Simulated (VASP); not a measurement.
# TcS2 (R-3m) in VASP: a series of runs

Runs on TcS2. Level: LDA+U. Tasks: single point.

All numbers are computed with VASP 6.6.1; they aren't measurements. Logs are shortened: lines on timing, memory, paths and dates and some standing lists are left out, and cuts for length are marked.

## Step 1: The crystal as given

Symmetry: R-3m, No. 166, trigonal system. Conventional cell: a = 3.666 Å, b = 3.666 Å, c = 16.625 Å, α = 90.00°, β = 90.00°, γ = 120.00°. Tc (site symmetry -3m) has 6 S at 2.51 Å as nearest neighbours. S (site symmetry 3m) is surrounded by 3 Tc at 2.51 Å.

The cell was built by a generator and needn't be a form met in nature.

## Step 2: Single point, LDA+U, non-collinear spin, random start, spin-orbit coupling

The input, INCAR:

```
ALGO     = Normal         # electronic algorithm
EDIFF    = 1E-7           # SCF threshold, eV
ENCUT    = 520            # plane-wave cutoff, eV
GGA_COMPAT= F            
ISIF     = 2              # what is computed and relaxed
ISMEAR   = 0              # smearing method
LASPH    = T              # aspherical terms in the spheres
LCHARG   = F              # write CHGCAR
LDAU     = T              # DFT+U
LDAUJ    = 0 0          
LDAUL    = 2 -1           # shell
LDAUPRINT= 1            
LDAUTYPE = 2            
LDAUU    = 6 0            # U, eV
LMAXMIX  = 4              # l up to which the mixer works
LORBIT   = 11             # projections on sites
LORBMOM  = T            
LREAL    = F              # projectors in reciprocal space
LSORBIT  = T              # spin-orbit coupling
LWAVE    = F              # write WAVECAR
MAGMOM   = -0.438 -0.298 -0.147 0 0 0 0 0 0 # initial moments
NELM     = 60             # most SCF steps
PREC     = Accurate       # precision mode
SIGMA    = 0.05           # smearing width, eV
```

The input, KPOINTS:

```
k-points
0
Gamma
  6 6 6
```

The input, POSCAR:

```
TcS2
1.0
    1.8329162900      1.0582347200      5.5415962700
   -1.8329162900      1.0582347200      5.5415962700
    0.0000000000     -2.1164694300      5.5415962700
Tc S
1 2
Direct
    0.0000000000      0.0000000000      0.0000000000
    0.2520000000      0.2520000000      0.2520000000
    0.7480000000      0.7480000000      0.7480000000
```

Potentials or basis: VASP PAW LDA potentials, release 64 (Tc_pv, S).

Launch:

```
$ cat potpaw_LDA.64/Tc_pv/POTCAR potpaw_LDA.64/S/POTCAR > POTCAR
$ mpirun -np 1 vasp_ncl > vasp.out
```

OUTCAR:

```text
EDIFF = 1E-7
   ENCUT = 520
   ISIF = 2
   ISMEAR = 0
   LASPH = T
   LORBIT = 11
   LREAL = F
   LSORBIT = T
   NELM = 60
   PREC = Accurate

 ion  position               nearest neighbor table
   1  0.000  0.000  0.000-   3 2.51   3 2.51   2 2.51   2 2.51   3 2.51   2 2.51
   2  0.252  0.252  0.252-   1 2.51   1 2.51   1 2.51
   3  0.748  0.748  0.748-   1 2.51   1 2.51   1 2.51

  LATTYP: Found a trigonal (rhomboedric) cell.
 ALAT       =     5.9320091089
 COS(alpha) =     0.8090535268

  Lattice vectors:

 A1 = (   1.8329162900,   1.0582347200,   5.5415962700)
 A2 = (  -1.8329162900,   1.0582347200,   5.5415962700)
 A3 = (   0.0000000000,  -2.1164694300,   5.5415962700)

Analysis of symmetry for initial positions (statically):
=====================================================================
 Subroutine PRICEL returns:
 Original cell was already a primitive cell.

 Routine SETGRP: Setting up the symmetry group for a
 trigonal (rhombohedral) supercell.

 Subroutine GETGRP returns: Found 12 space group operations
 (whereof 12 operations were pure point group operations)
 out of a pool of 12 trial point group operations.

The static configuration has the point symmetry D_3d.

Analysis of symmetry for dynamics (positions and initial velocities):
=====================================================================
 Subroutine PRICEL returns:
 Original cell was already a primitive cell.

 Routine SETGRP: Setting up the symmetry group for a
 trigonal (rhombohedral) supercell.

 Subroutine GETGRP returns: Found 12 space group operations
 (whereof 12 operations were pure point group operations)
 out of a pool of 12 trial point group operations.

The dynamic configuration has the point symmetry D_3d.

Analysis of structural, dynamic, and magnetic symmetry:
=====================================================================
 Subroutine PRICEL returns:
 Original cell was already a primitive cell.

 Routine SETGRP: Setting up the symmetry group for a
 trigonal (rhombohedral) supercell.

 Subroutine GETGRP returns: Found  2 space group operations
 (whereof  2 operations were pure point group operations)
 out of a pool of 12 trial point group operations.

[... 1071 lines left out ...]

 POSITION                                       TOTAL-FORCE (eV/Angst)
 -----------------------------------------------------------------------------------
      0.00000      0.00000      0.00000         0.000000      0.000000      0.000000
      0.00000      0.00000      4.18945        -0.001935     -0.000854      0.705338
      0.00000      0.00000     12.43534         0.001935      0.000854     -0.705338
 -----------------------------------------------------------------------------------
    total drift:                                0.000000     -0.000000     -0.000000

  FREE ENERGIE OF THE ION-ELECTRON SYSTEM (eV)
  ---------------------------------------------------
  free  energy   TOTEN  =       -16.3107811829 eV

  energy  without entropy=      -16.3107811829  energy(sigma->0) =      -16.31078118

 orbital moment (x)

 # of ion     p       d       tot
 ----------------------------------------
  1         0.001   0.007   0.008
  2        -0.004   0.000  -0.004
  3        -0.004   0.000  -0.004
 ----------------------------------------
           -0.007   0.007   0.000

 orbital moment (y)

 # of ion     p       d       tot
 ----------------------------------------
  1         0.001   0.005   0.006
  2        -0.003   0.000  -0.003
  3        -0.003   0.000  -0.003
 ----------------------------------------
           -0.005   0.005   0.000

 orbital moment (z)

 # of ion     p       d       tot
 ----------------------------------------
  1         0.001   0.003   0.004
  2        -0.002   0.000  -0.002
  3        -0.002   0.000  -0.002
 ----------------------------------------
           -0.003   0.003   0.000

 Spin-Orbit-Coupling matrix elements

 Ion:    1  E_soc:     -0.2007120
 l=   1
     0.0000000    -0.0261245    -0.0260908
    -0.0261245     0.0000000    -0.0261185
    -0.0260908    -0.0261185     0.0000000
 l=   2
     0.0000000    -0.0014949     0.0000000    -0.0011494    -0.0070724
    -0.0014949     0.0000000    -0.0038665    -0.0008838    -0.0011594
     0.0000000    -0.0038665     0.0000000    -0.0052636     0.0000000
    -0.0011494    -0.0008838    -0.0052636     0.0000000    -0.0011322
    -0.0070724    -0.0011594     0.0000000    -0.0011322     0.0000000
 l=   3
     0.0000000     0.0000000     0.0000000     0.0000000     0.0000000     0.0000000     0.0000000
     0.0000000     0.0000000     0.0000000     0.0000000     0.0000000     0.0000000     0.0000000
     0.0000000     0.0000000     0.0000000     0.0000000     0.0000000     0.0000000     0.0000000
     0.0000000     0.0000000     0.0000000     0.0000000     0.0000000     0.0000000     0.0000000
[... 29 lines left out ...]
 l=   2
     0.0000000     0.0000000     0.0000000     0.0000000     0.0000000
     0.0000000     0.0000000     0.0000000     0.0000000     0.0000000
     0.0000000     0.0000000     0.0000000     0.0000000     0.0000000
     0.0000000     0.0000000     0.0000000     0.0000000     0.0000000
     0.0000000     0.0000000     0.0000000     0.0000000     0.0000000
 l=   3
     0.0000000     0.0000000     0.0000000     0.0000000     0.0000000     0.0000000     0.0000000
     0.0000000     0.0000000     0.0000000     0.0000000     0.0000000     0.0000000     0.0000000
     0.0000000     0.0000000     0.0000000     0.0000000     0.0000000     0.0000000     0.0000000
     0.0000000     0.0000000     0.0000000     0.0000000     0.0000000     0.0000000     0.0000000
     0.0000000     0.0000000     0.0000000     0.0000000     0.0000000     0.0000000     0.0000000
     0.0000000     0.0000000     0.0000000     0.0000000     0.0000000     0.0000000     0.0000000
     0.0000000     0.0000000     0.0000000     0.0000000     0.0000000     0.0000000     0.0000000

 total charge

# of ion       s       p       d       tot
------------------------------------------
    1        0.358   6.409   4.760  11.526
    2        1.353   2.317   0.000   3.670
    3        1.353   2.317   0.000   3.670
--------------------------------------------------
tot          3.063  11.043   4.760  18.866

 magnetization (x)

# of ion       s       p       d       tot
------------------------------------------
    1       -0.034  -0.038  -2.360  -2.432
    2       -0.002   0.061   0.000   0.060
    3       -0.002   0.061   0.000   0.060
--------------------------------------------------
tot         -0.037   0.085  -2.360  -2.312

 magnetization (y)

# of ion       s       p       d       tot
------------------------------------------
    1       -0.023  -0.025  -1.605  -1.653
    2       -0.001   0.042   0.000   0.041
    3       -0.001   0.042   0.000   0.041
--------------------------------------------------
tot         -0.025   0.058  -1.605  -1.572

 magnetization (z)

# of ion       s       p       d       tot
------------------------------------------
    1       -0.014  -0.015  -0.944  -0.973
    2       -0.001   0.025   0.000   0.024
    3       -0.001   0.025   0.000   0.024
--------------------------------------------------
tot         -0.015   0.034  -0.944  -0.925
```

stdout:

```text
POSCAR found type information on POSCAR TcS
 POSCAR found :  2 types and       3 ions
 scaLAPACK will be used
 LDA part: xc-table for (Slater(with rela. corr.)+CA(PZ))
 , standard interpolation
 POSCAR, INCAR and KPOINTS ok, starting setup
 FFT: planning ... GRIDC
 FFT: planning ... GRID_SOFT
 FFT: planning ... GRID
 WAVECAR not read
 entering main loop
```

Run time: 37 min. Hardware: 1 thread of Intel Xeon Platinum 8375C at 2.90GHz (Ice Lake), shared host; peak memory 0.73 GiB.

What came out:

- Free energy: -16.3108 eV
- Pressure: -7.7 GPa
- Largest force: 0.705 eV/Å
- Net moment: 2.99 μB per cell
- Valence electrons inside the program's atomic spheres: Tc 11.53; S 3.67

Forces in eV/Å, atoms in the order of the input:
```
Tc   0.000  0.000  0.000
S   -0.002 -0.001  0.705
S    0.002  0.001 -0.705
```

Moments on the atoms (μB; x, y, z):
```
Tc  -2.43 -1.65 -0.97
S    0.06  0.04  0.02
S    0.06  0.04  0.02
```

(Continued in part 2 of 2.)
